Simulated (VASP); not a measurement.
# Na2LiSCl in VASP: a series of runs

The runs below take Na2LiSCl through molecular dynamics, with PBE+D3(BJ).

Program: VASP 6.6.1. These are calculated values, not measurements. Logs are shortened: lines on timing, memory, paths and dates and some standing lists are left out, and cuts for length are marked.

### 1 The cell of the first run

The cell holds a disordered packing, 20 atoms: a = 7.410 Å, b = 7.255 Å, c = 7.725 Å, α = 88.32°, β = 87.47°, γ = 89.77°.

### 2 Molecular dynamics, PBE+D3(BJ)

INCAR reads:

```
PREC = Accurate
ENCUT = 520
EDIFF = 1E-5
ISMEAR = -1
SIGMA = 0.062
LREAL = Auto
LASPH = True
NELM = 80
ALGO = Normal
ISIF = 2
LWAVE = False
LCHARG = True
GGA = PE
IVDW = 12
ISYM = 0
IBRION = 0
NSW = 40
POTIM = 1.5
TEBEG = 720.0
TEEND = 720.0
NELMIN = 4
RANDOM_SEED = 52738 0 0
MDALGO = 3
LANGEVIN_GAMMA = 30 30 30 30
```

KPOINTS reads:

```
Automatic mesh
0
Gamma
  1 1 1
  0.25 0.25 0.25
```

POSCAR reads:

```
Na2LiSCl
1.0
    7.4085490000      0.0137370000      0.1666930000
    0.0137370000      7.2540610000      0.1094660000
    0.1666930000      0.1094660000      7.7222800000
Na S Li Cl
8 4 4 4
Direct
    0.9821582690      0.9593247253      0.7056845824
    0.0984069341      0.7279679555      0.3728879512
    0.6333729311      0.7613039951      0.9724890267
    0.1380813899      0.1621228069      0.3259591289
    0.9143472765      0.3124654579      0.9843071073
    0.4655302150      0.4285251370      0.7753547462
    0.3779486541      0.9335655984      0.8855893285
    0.6411933061      0.7992585999      0.4859913750
    0.1722443445      0.2750800598      0.6284199179
    0.7455954970      0.5112256061      0.2542266554
    0.3081334459      0.7399392557      0.6203135692
    0.6927135513      0.1578450459      0.7429439817
    0.5964827187      0.2606356096      0.3614355230
    0.1246404341      0.5440054524      0.7236404195
    0.8311368008      0.3614631346      0.5395358473
    0.3903851029      0.5067450743      0.3983764307
    0.5393498517      0.9637453315      0.2134508429
    0.8246444564      0.6599634284      0.7253122854
    0.0057517621      0.9740233642      0.0873426568
    0.3186514167      0.5179544899      0.1582521330
```

Potentials or basis: VASP PAW PBE potentials, release 64 (Na_pv, S, Li_sv, Cl).

Run with:

```
cat potpaw_PBE.64/Na_pv/POTCAR potpaw_PBE.64/S/POTCAR potpaw_PBE.64/Li_sv/POTCAR potpaw_PBE.64/Cl/POTCAR > POTCAR
mpirun -np 1 vasp_std > vasp.out
```

OUTCAR:

```text
PREC = Accurate
   ENCUT = 520
   EDIFF = 1E-5
   ISMEAR = -1
   LREAL = Auto
   LASPH = True
   NELM = 80
   ISIF = 2
   GGA = PE
   IVDW = 12
   ISYM = 0
   IBRION = 0
   NSW = 40
   POTIM = 1.5
   TEBEG = 720.0
   NELMIN = 4
 IVDW          = 12

 ion  position               nearest neighbor table
   1  0.982  0.959  0.706-  18 2.47  12 2.59   9 2.73
   2  0.098  0.728  0.373-  11 2.52
   3  0.633  0.761  0.972-   7 2.37  18 2.46  17 2.48
   4  0.138  0.162  0.326-   9 2.52  19 2.56
   5  0.914  0.312  0.984-  19 2.65
   6  0.466  0.429  0.775-  12 2.59   9 2.75
   7  0.378  0.934  0.886-   3 2.37  11 2.59
   8  0.641  0.799  0.486-  18 2.53  17 2.53  11 2.67
   9  0.172  0.275  0.628-  14 2.13   4 2.52   1 2.73   6 2.75
  10  0.746  0.511  0.254-  13 2.25  15 2.53
  11  0.308  0.740  0.620-  14 2.09  16 2.50   2 2.52   7 2.59   8 2.67
  12  0.693  0.158  0.743-  15 2.33   1 2.59   6 2.59
  13  0.596  0.261  0.361-  10 2.25  16 2.36  15 2.39  17 2.51
  14  0.125  0.544  0.724-  11 2.09   9 2.13  18 2.37
  15  0.831  0.361  0.540-  12 2.33  13 2.39  10 2.53  18 2.63
  16  0.390  0.507  0.398-  20 1.95  13 2.36  11 2.50
  17  0.539  0.964  0.213-   3 2.48  13 2.51   8 2.53
  18  0.825  0.660  0.725-  14 2.37   3 2.46   1 2.47   8 2.53  15 2.63
  19  0.006  0.974  0.087-   4 2.56   5 2.65
  20  0.319  0.518  0.158-  16 1.95

IMPORTANT INFORMATION: All symmetrisations will be switched off!
NOSYMM: (Re-)initialisation of all symmetry stuff for point group C_1.

----------------------------------------------------------------------------------------

                                     Primitive cell

  volume of cell :     414.7200

  direct lattice vectors                    reciprocal lattice vectors
     7.408549000  0.013737000  0.166693000     0.135045112 -0.000211790 -0.002912079
     0.013737000  7.254061000  0.109466000    -0.000211790  0.137883644 -0.001949977
     0.166693000  0.109466000  7.722280000    -0.002912079 -0.001949977  0.129585936

  length of vectors
     7.410436799  7.254899896  7.724854546     0.135076672  0.137897595  0.129633319

  position of ions in fractional coordinates (direct lattice)
     0.982158269  0.959324725  0.705684582
     0.098406934  0.727967955  0.372887951
     0.633372931  0.761303995  0.972489027
     0.138081390  0.162122807  0.325959129
     0.914347277  0.312465458  0.984307107
     0.465530215  0.428525137  0.775354746
[... 12 lines left out ...]
     0.005751762  0.974023364  0.087342657
     0.318651417  0.517954490  0.158252133

[... 66 lines left out ...]
   LSORBIT =      F    spin-orbit coupling
   LASPH  =      T    aspherical Exc in radial PAW
   ENCUT  =  520.0 eV  38.22 Ry    6.18 a.u.  13.78 13.49 14.36*2*pi/ulx,y,z
   NELM   =     80;   NELMIN=  4; NELMDL= -5     # of ELM steps
   EDIFF  = 0.1E-04   stopping-criterion for ELM
   LREAL  =      T    real-space projection
   EDIFFG = 0.1E-03   stopping-criterion for IOM
   NSW    =     40    number of steps for IOM
   IBRION =      0    ionic relax: 0-MD 1-quasi-New 2-CG
   NFREE  =      0    steps in history (QN), initial steepest desc. (CG)
   ISIF   =      2    stress and relaxation
   ISYM   =      0    0-nonsym 1-usesym 2-fastsym
   POTIM  = 1.5000    time-step for ionic-motion
   TEBEG  =  720.0;   TEEND  = 720.0 temperature during run
   PSTRESS=    0.0 pullay stress
   NELECT =     120.0000    total number of electrons
   NUPDOWN=      -1.0000    fix difference up-down
   EMIN   =  10.00;   EMAX   =-10.00  energy-range for DOS
   EFERMI =   0.00;   METHOD = LEGACY
   ISMEAR =    -1;   SIGMA  =   0.06  broadening in eV -4-tet -1-fermi 0-gaus
   EFERMI_NEDOS =   21; number of points for ismear=-14 and -15
   IALGO  =     38    algorithm
   IMIX   =      4    mixing-type and parameters
     AMIX     =   0.40;   BMIX     =  1.00
     AMIX_MAG =   1.60;   BMIX_MAG =  1.00
  volume/ion in A,a.u.               =      20.74       139.93
  Fermi-wavevector in a.u.,A,eV,Ry     =   1.082805  2.046205 15.952378  1.172467
  Thomas-Fermi vector in A             =   2.218856
   LORBIT       =      0    0 simple, 1 ext, 2 COOP (PROOUT), +10 PAW based schemes
   GGA     = PE    functional components
   LHFCALC =     F    Hartree Fock is set to
   AEXX    =    0.0000 exact exchange contribution
   IVDW    =    12    specifies the selected vdW correction
   LEPSILON=     F    determine dielectric tensor
   LRPA    =     F    only Hartree local field effects (RPA)
 molecular dynamics for ions
 non-spin polarized calculation
  energy-cutoff  :      520.00
  volume of cell :      414.72
 maximum number of plane-waves:     11178
 NGX is ok and might be reduce to    56
   NGX = 27   NGY = 27   NGZ = 29

--------------------------------------- Ionic step        1  -------------------------------------------

 number of electron     120.0000018 magnetization

 Free energy of the ion-electron system (eV)
  ---------------------------------------------------
  ext. energy  EPLUGINS =         0.00000000
  ---------------------------------------------------
  free energy    TOTEN  =       -64.37003219 eV

  energy without entropy =      -64.37003219  energy(sigma->0) =      -64.37003219

------------------------ aborting loop because EDIFF is reached ----------------------------------------

 Edisp (eV)   -4.62252

 E8    (eV) :    -1.9457
[... 185 lines left out ...]
  ENERGY OF THE ELECTRON-ION-THERMOSTAT SYSTEM (eV)
  ---------------------------------------------------
% ion-electron   TOTEN  =       -69.017260  see above
  kinetic energy EKIN   =         1.614308
  kin. lattice  EKIN_LAT=         0.000000  (temperature  624.44 K)
  nose potential ES     =         0.000000
  nose kinetic   EPS    =         0.000000
  ---------------------------------------------------
  total energy   ETOTAL =       -67.402953 eV

[... ionic steps 4 to 37 ...]

--------------------------------------- Ionic step       38  -------------------------------------------

 number of electron     119.9999983 magnetization

------------------------ aborting loop because EDIFF is reached ----------------------------------------
[... 131 lines left out ...]
--------------------------------------- Ionic step       40  -------------------------------------------

 number of electron     119.9999999 magnetization

 Free energy of the ion-electron system (eV)
  ---------------------------------------------------
  ext. energy  EPLUGINS =         0.00000000
  ---------------------------------------------------
  free energy    TOTEN  =       -66.19535250 eV

  energy without entropy =      -66.19535250  energy(sigma->0) =      -66.19535250

 E-fermi :   2.8540     XC(G=0):  -8.0837

 val. band max:        1.3899915464   @ k =   0.2500   0.2500   0.2500
 cond. band min:       4.3009238776   @ k =   0.2500   0.2500   0.2500
 fundamental gap:      2.9109323312
 Fermi energy:         2.8540124236

 k-point     1 :       0.2500    0.2500    0.2500
  band No.  band energies     occupation
      1     -43.9392      2.00000
      2     -43.7205      2.00000
      3     -42.8651      2.00000
      4     -42.2832      2.00000
      5     -22.3735      2.00000
      6     -22.3611      2.00000
[... 121 lines left out ...]
  ENERGY OF THE ELECTRON-ION-THERMOSTAT SYSTEM (eV)
  ---------------------------------------------------
% ion-electron   TOTEN  =       -70.821627  see above
  kinetic energy EKIN   =         1.634172
  kin. lattice  EKIN_LAT=         0.000000  (temperature  632.12 K)
  nose potential ES     =         0.000000
  nose kinetic   EPS    =         0.000000
  ---------------------------------------------------
  total energy   ETOTAL =       -69.187455 eV
```

Run time: 21 min. Hardware: 1 thread of Intel Xeon 8259CL, shared host; peak memory 0.55 GiB.

Results:

- Dispersion energy per atom: -0.231 eV

The path:
```tsv
step	potential energy change (eV)	largest force (eV/Å)	pressure (GPa)	volume (Å³)	temperature (K)
1	0.0000	2.6718	1.83	414.72	664
2	0.0013	2.7339	1.82	414.72	620
3	-0.0247	2.6443	1.77	414.72	624
4	-0.0895	2.4593	1.69	414.72	627
5	-0.1637	2.2253	1.61	414.72	625
6	-0.2446	1.9898	1.53	414.72	600
7	-0.3382	1.7393	1.43	414.72	678
8	-0.4561	1.5785	1.32	414.72	756
9	-0.5768	1.6003	1.18	414.72	724
10	-0.6878	1.6297	1.08	414.72	678
11	-0.8005	1.6411	0.98	414.72	694
12	-0.9085	1.6188	0.88	414.72	775
13	-0.9952	1.5913	0.81	414.72	782
14	-1.0591	1.5452	0.74	414.72	754
15	-1.1068	1.4934	0.70	414.72	769
16	-1.1383	1.4300	0.66	414.72	776
17	-1.1695	1.3781	0.65	414.72	781
18	-1.2059	1.4093	0.62	414.72	789
19	-1.2521	1.5505	0.59	414.72	794
20	-1.2954	1.7051	0.59	414.72	765
21	-1.3329	1.8181	0.60	414.72	755
22	-1.3529	1.9215	0.61	414.72	806
23	-1.3867	1.9629	0.63	414.72	867
24	-1.4436	1.9373	0.63	414.72	870
25	-1.4874	1.9228	0.64	414.72	878
26	-1.5154	1.9688	0.67	414.72	939
27	-1.5444	2.0180	0.70	414.72	931
28	-1.5888	2.0233	0.70	414.72	881
29	-1.6328	2.0205	0.71	414.72	842
30	-1.6750	2.0045	0.71	414.72	832
31	-1.7270	1.9479	0.69	414.72	844
32	-1.7681	1.9150	0.71	414.72	889
33	-1.8043	1.8665	0.73	414.72	927
34	-1.8310	1.8006	0.74	414.72	926
35	-1.8521	1.7383	0.74	414.72	910
36	-1.8579	1.6398	0.76	414.72	801
37	-1.8493	1.5624	0.81	414.72	736
38	-1.8367	1.5114	0.83	414.72	692
39	-1.8302	1.4964	0.86	414.72	625
40	-1.8291	1.4924	0.86	414.72	632
```

Caveat: the k points lie up to 0.87 Å⁻¹ apart, too coarse for converged energies, forces and pressures; the cutoff is under 1.25 times the usual one of these potentials, so pressure, stress and relaxed cells hold a basis-set (Pulay) error.

### 3 Molecular dynamics, PBE+D3(BJ)

INCAR reads:

```
  PREC = Accurate
  ENCUT = 520
  EDIFF = 1E-5
  ISMEAR = -1
  SIGMA = 0.05
  LREAL = Auto
  LASPH = T
  NELM = 60
  ALGO = Normal
  ISIF = 2
  LWAVE = F
  LCHARG = F
  GGA = PE
  IVDW = 12
  NBANDS = 76
  ISYM = 0
  IBRION = 0
  NSW = 40
  POTIM = 1.5
  TEBEG = 300.0
  TEEND = 300.0
  NELMIN = 4
  RANDOM_SEED = 52740 0 0
  MDALGO = 3
  LANGEVIN_GAMMA = 30 30 30 30
```

KPOINTS is that of step 2.

POSCAR reads:

```
Na2LiSCl
1.0
    7.4085490000      0.0137370000      0.1666930000
    0.0137370000      7.2540610000      0.1094660000
    0.1666930000      0.1094660000      7.7222800000
Na S Li Cl
8 4 4 4
Direct
    0.9888291203      0.9669012590      0.6592188418
    0.0319887881      0.6716008853      0.2531719808
    0.6889104808      0.7728344979      0.0592720580
    0.2222847998      0.1778896053      0.2581688805
    0.8688503756      0.2683349400      0.9583093364
    0.4905379926      0.4213389807      0.7000627798
    0.3274565587      0.9838857940      0.7930486484
    0.5969945048      0.8542199585      0.4451701330
    0.2050208852      0.2894886914      0.5865950379
    0.7246213108      0.5184491804      0.2919654603
    0.2594065864      0.7563977996      0.5123693251
    0.6558389607      0.1223430251      0.6293174413
    0.5925791328      0.2388943267      0.3398780301
    0.1142149457      0.5666688711      0.6955537610
    0.8876596580      0.3730008449      0.5771229184
    0.3885186312      0.5714030751      0.3095046284
    0.4955076734      0.0456610811      0.1521000868
    0.7967972196      0.6004829374      0.7480022180
    0.0127127681      0.9795625119      0.0820691201
    0.2862132278      0.5188865606      0.0160362219
```

Potentials or basis: VASP PAW PBE potentials, release 64 (Na_pv, S, Li_sv, Cl).

Run with:

```
cat potpaw_PBE.64/Na_pv/POTCAR potpaw_PBE.64/S/POTCAR potpaw_PBE.64/Li_sv/POTCAR potpaw_PBE.64/Cl/POTCAR > POTCAR
mpirun -np 1 vasp_std > vasp.out
```

It took 24 min on 1 thread of Intel Xeon 8259CL, shared host; peak memory 0.55 GiB.

Results (log left out):

| Item | Value |
| --- | --- |
| Dispersion energy per atom | -0.231 eV |

The path:
```csv
step,potential energy change (eV),largest force (eV/Å),pressure (GPa),volume (Å³),temperature (K)
1,0.0000,1.4376,1.39,414.72,299
2,-0.0119,1.3871,1.38,414.72,297
3,-0.0330,1.3227,1.35,414.72,277
4,-0.0619,1.2729,1.32,414.72,255
5,-0.0951,1.2279,1.28,414.72,251
6,-0.1333,1.1703,1.24,414.72,278
7,-0.1780,1.1216,1.21,414.72,315
8,-0.2328,1.0731,1.16,414.72,334
9,-0.2893,1.0172,1.11,414.72,372
10,-0.3393,0.9606,1.08,414.72,407
11,-0.3944,0.8899,1.05,414.72,408
12,-0.4466,0.8969,1.02,414.72,399
13,-0.4969,0.8717,0.99,414.72,393
14,-0.5435,0.8286,0.97,414.72,389
15,-0.5919,0.7654,0.93,414.72,393
16,-0.6362,0.6938,0.90,414.72,415
17,-0.6729,0.6714,0.87,414.72,455
18,-0.7012,0.6499,0.84,414.72,476
19,-0.7144,0.6205,0.83,414.72,443
20,-0.7185,0.7104,0.82,414.72,419
21,-0.7103,0.8121,0.82,414.72,402
22,-0.6921,0.9071,0.83,414.72,366
23,-0.6682,1.0210,0.86,414.72,370
24,-0.6332,1.1292,0.89,414.72,356
25,-0.6032,1.2131,0.91,414.72,312
26,-0.5724,1.2856,0.93,414.72,284
27,-0.5516,1.3472,0.93,414.72,268
28,-0.5359,1.3919,0.93,414.72,253
29,-0.5264,1.4012,0.92,414.72,250
30,-0.5161,1.3896,0.91,414.72,249
31,-0.5090,1.3740,0.89,414.72,235
32,-0.5160,1.3461,0.86,414.72,235
33,-0.5337,1.3230,0.81,414.72,252
34,-0.5541,1.3025,0.74,414.72,261
35,-0.5687,1.2891,0.68,414.72,245
36,-0.5862,1.2715,0.62,414.72,233
37,-0.6075,1.2405,0.56,414.72,248
38,-0.6317,1.2004,0.50,414.72,254
39,-0.6533,1.1562,0.45,414.72,273
40,-0.6783,1.0874,0.39,414.72,283
```

Caveat: the k points lie up to 0.87 Å⁻¹ apart, too coarse for converged energies, forces and pressures; the cutoff is under 1.25 times the usual one of these potentials, so pressure, stress and relaxed cells hold a basis-set (Pulay) error.
